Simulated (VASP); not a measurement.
Calculation: LDA (Ceperley-Alder, Perdew-Zunger), VASP's LDA PAW potentials (set 64) (plane waves; VASP 6.6.1).

VASP ran on this input.

**KPOINTS**
```
Automatic mesh
0
Gamma
7 7 1
0 0 0
```

**INCAR**
```
! general
SYSTEM =FePt
PREC   =Accurate
ENCUT  =240   ! plane-wave cut-off (eV)
LREAL  =F
LASPH  =T   ! aspherical one-centre terms

! electronic loop
EDIFF  =1E-6   ! SCF stop (eV)
NELM   =100
ALGO   =Normal   ! blocked Davidson
LMAXMIX=6   ! l cut-off of mixed one-centre charges

! smearing
ISMEAR =1   ! Methfessel-Paxton
SIGMA  =0.272   ! width (eV)

! spin
ISPIN  =2

! ions
ISIF   =2   ! forces and stress, cell fixed

! output
LWAVE  =F
LCHARG =F
LORBIT =11
```

File POSCAR:
```
FePt
1
    2.7280000000     0.0000000000     0.0000000000
    0.0000000000     2.7280000000     0.0000000000
    0.0000000000     0.0000000000    17.6060000000
Fe Pt
2 2
Direct
 -0.0408060000  -0.0042530000   0.4495610000
 -0.0146980000  -0.0392720000   0.6566340000
  0.5060930000   0.5238380000   0.3423430000
  0.5494110000   0.5196870000   0.5514690000
```

POTCAR, in this order: Fe Pt (LDA.64 set). Program: vasp_std. The INCAR's line for the spin-polarised start is left out here.

What VASP printed:

OSZICAR:
```
       N       E                     dE             d eps       ncg     rms          rms(c)
DAV:   1     0.172278144297E+03    0.17228E+03   -0.10250E+04  2642   0.691E+02
DAV:   2    -0.190158008786E+02   -0.19129E+03   -0.17574E+03  2924   0.223E+02
DAV:   3    -0.337179765034E+02   -0.14702E+02   -0.13502E+02  3406   0.646E+01
DAV:   4    -0.342049653472E+02   -0.48699E+00   -0.47764E+00  2916   0.109E+01
DAV:   5    -0.342145967990E+02   -0.96315E-02   -0.96278E-02  3078   0.167E+00    0.226E+01
DAV:   6    -0.553207684452E+02   -0.21106E+02   -0.11198E+02  3620   0.118E+02    0.526E+01
DAV:   7    -0.324642709507E+02    0.22856E+02   -0.97059E+01  3928   0.802E+01    0.142E+01
DAV:   8    -0.358159915757E+02   -0.33517E+01   -0.37884E+01  3860   0.702E+01    0.350E+01
DAV:   9    -0.337083631348E+02    0.21076E+01   -0.54660E+01  3900   0.499E+01    0.233E+01
DAV:  10    -0.306397245934E+02    0.30686E+01   -0.42936E+00  3942   0.273E+01    0.928E+00
DAV:  11    -0.309350312002E+02   -0.29531E+00   -0.10709E+00  3412   0.835E+00    0.698E+00
DAV:  12    -0.308777460202E+02    0.57285E-01   -0.12188E+00  3890   0.121E+01    0.357E+00
DAV:  13    -0.309061293379E+02   -0.28383E-01   -0.88910E-02  3120   0.288E+00    0.261E+00
DAV:  14    -0.309161430713E+02   -0.10014E-01   -0.53048E-02  3748   0.325E+00    0.135E+00
DAV:  15    -0.309339915650E+02   -0.17848E-01   -0.57169E-02  3830   0.308E+00    0.944E-01
DAV:  16    -0.309377082564E+02   -0.37167E-02   -0.15658E-02  3560   0.143E+00    0.396E-01
DAV:  17    -0.309403502947E+02   -0.26420E-02   -0.24318E-03  3720   0.485E-01    0.293E-01
DAV:  18    -0.309441442640E+02   -0.37940E-02   -0.58625E-04  3330   0.207E-01    0.279E-01
DAV:  19    -0.309500366661E+02   -0.58924E-02   -0.14604E-03  3180   0.318E-01    0.144E-01
DAV:  20    -0.309536805067E+02   -0.36438E-02   -0.87652E-04  3194   0.205E-01    0.700E-02
DAV:  21    -0.309542111537E+02   -0.53065E-03   -0.13634E-04  3432   0.833E-02    0.341E-02
DAV:  22    -0.309543290395E+02   -0.11789E-03   -0.28916E-05  2838   0.480E-02    0.161E-02
DAV:  23    -0.309543851247E+02   -0.56085E-04   -0.12198E-05  2850   0.380E-02    0.174E-02
DAV:  24    -0.309544034348E+02   -0.18310E-04   -0.15760E-06  1980   0.129E-02    0.147E-02
DAV:  25    -0.309544211387E+02   -0.17704E-04   -0.16023E-06  1998   0.138E-02    0.882E-03
DAV:  26    -0.309544298435E+02   -0.87048E-05   -0.55461E-07  1906   0.690E-03    0.574E-03
DAV:  27    -0.309544346390E+02   -0.47955E-05   -0.39131E-07  1880   0.497E-03    0.300E-03
DAV:  28    -0.309544361009E+02   -0.14619E-05   -0.26148E-07  1850   0.317E-03    0.130E-03
DAV:  29    -0.309544362773E+02   -0.17639E-06   -0.36900E-08  1606   0.186E-03
   1 F= -.30954436E+02 E0= -.30957375E+02  d E =0.881630E-02  mag=     6.6531
```

OUTCAR:
```
------------------------ aborting loop because EDIFF is reached ----------------------------------------
  FORCE on cell =-STRESS in cart. coord.  units (eV):
  Direction    XX          YY          ZZ          XY          YZ          ZX
  --------------------------------------------------------------------------------------
  Total       -9.8142544     -9.7143662     -5.5328436      0.3250295      0.6110597     -0.1514303
  in kB     -120.0102836   -118.7888348    -67.6565031      3.9745130      7.4721368     -1.8517147
  external PRESSURE =    -102.1518738 kB  Pullay stress =       0.0000000 kB
  volume of cell :      131.02
      direct lattice vectors                 reciprocal lattice vectors
     2.728000000  0.000000000  0.000000000     0.366568915  0.000000000  0.000000000
     0.000000000  2.728000000  0.000000000     0.000000000  0.366568915  0.000000000
     0.000000000  0.000000000 17.606000000     0.000000000  0.000000000  0.056798819
 POSITION                                       TOTAL-FORCE (eV/Angst)
 -----------------------------------------------------------------------------------
      2.61668      2.71640      7.91497         0.772237      0.248463     -1.251219
      2.68790      2.62087     11.56070         0.326494      0.350315     -0.532391
      1.38062      1.42903      6.02729        -0.171799     -0.111698      1.051119
      1.49879      1.41771      9.70916        -0.926932     -0.487080      0.732492
 -----------------------------------------------------------------------------------
    total drift:                                0.001152      0.003150     -0.001713
  FREE ENERGIE OF THE ION-ELECTRON SYSTEM (eV)
  ---------------------------------------------------
  free  energy   TOTEN  =       -30.9544362773 eV

  energy  without entropy=      -30.9632525755  energy(sigma->0) =      -30.95737504

 total charge

# of ion       s       p       d       tot
------------------------------------------
    1        0.415   0.455   6.200   7.070
    2        0.399   0.308   6.182   6.890
    3        0.689   0.398   8.057   9.144
    4        0.726   0.674   8.063   9.463
--------------------------------------------------
tot          2.229   1.835  28.502  32.567

 magnetization (x)

# of ion       s       p       d       tot
------------------------------------------
    1        0.004   0.004   2.856   2.864
    2        0.008   0.007   2.920   2.935
    3       -0.007   0.002   0.336   0.330
    4       -0.024  -0.055   0.459   0.381
--------------------------------------------------
tot         -0.018  -0.043   6.571   6.509
```
(Selected blocks of OUTCAR.)

### OUTCAR
```
 val. band max:        0.6220851247   @ k =   0.1429   0.4286   0.0000

 cond. band min:       0.6339351016   @ k =  -0.4286   0.1429   0.0000


 Fermi energy:         0.6228328362

 spin component 1

 k-point     1 :       0.0000    0.0000    0.0000
  band No.  band energies     occupation
      1      -8.4611      1.00000
      2      -6.7479      1.00000
      3      -5.5359      1.00000
      4      -5.3414      1.00000
      5      -4.6706      1.00000
      6      -4.5646      1.00000
      7      -2.9062      1.00000
      8      -2.7288      1.00000
      9      -2.3183      1.00000
     10      -2.2909      1.00000
     11      -1.9681      1.00000
     12      -1.5863      1.00000
     13      -1.5120      1.00000
     14      -1.3906      1.00000
     15      -1.3275      1.00000
     16      -1.1803      1.00000
     17      -0.8716      1.00000
     18      -0.5586      1.00000
     19      -0.4362      1.00000
     20      -0.0590      1.00112
     21       0.1163      1.01216
     22       0.2651      1.03434
     23       0.5491      0.72019
     24       0.6517      0.41073
     25       2.3951     -0.00000
     26       5.5060     -0.00000

 k-point     2 :       0.1429    0.0000    0.0000
  band No.  band energies     occupation
      1      -7.9620      1.00000
      2      -6.3090      1.00000
      3      -5.2703      1.00000
      4      -4.9789      1.00000
      5      -4.5368      1.00000
      6      -4.1497      1.00000
      7      -3.0735      1.00000
      8      -2.6802      1.00000
      9      -2.3844      1.00000
     10      -2.2099      1.00000
     11      -2.1285      1.00000
     12      -1.8378      1.00000
     13      -1.6904      1.00000
     14      -1.4322      1.00000
     15      -1.2769      1.00000
     16      -1.1713      1.00000
     17      -1.0456      1.00000
     18      -0.8560      1.00000
     19      -0.4709      1.00000
     20      -0.3336      1.00000
...
```

At this cut-off the stress carries a Pulay error, which pulls relaxed volumes low. The cell holds a wide vacuum, so values per volume refer to the whole cell. The run has a spin-polarised start. Unless said otherwise, spin-orbit coupling is left out, though it shifts the bands of the heavy elements here.

The cell is a sheet of alternating Fe and Pt layers with vacuum. Its atoms are displaced from their ideal sites and not relaxed, hence the large forces.
